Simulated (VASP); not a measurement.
Data:

```
SrSe
1.0
    0.00000     3.03551     3.03551
    3.03551     0.00000     3.03551
    3.03551     3.03551     0.00000
Sr Se
1 1
Cartesian
  0.00000   0.00000   0.00000
  3.03551   3.03551   3.03551
```

These are LDA (Ceperley-Alder, Perdew-Zunger), VASP's LDA PAW potentials (set 64) (plane waves; VASP) values and carry that method's errors. Run with 520 eV cut-off, 8×8×8 Γ-centred mesh, Gaussian smearing of 0.050 eV, potentials Sr_sv Se.

Question: Give the stress tensor in GPa (positive for a compressed cell).

Answer: 
```
1.62  0.00  0.00
0.00  1.62  0.00
0.00  0.00  1.62
```
The pressure is its mean diagonal, 1.62 GPa.

The compound is SrSe in the rock salt structure. This cell is one point of a volume scan, at 0.97 of the reference volume.
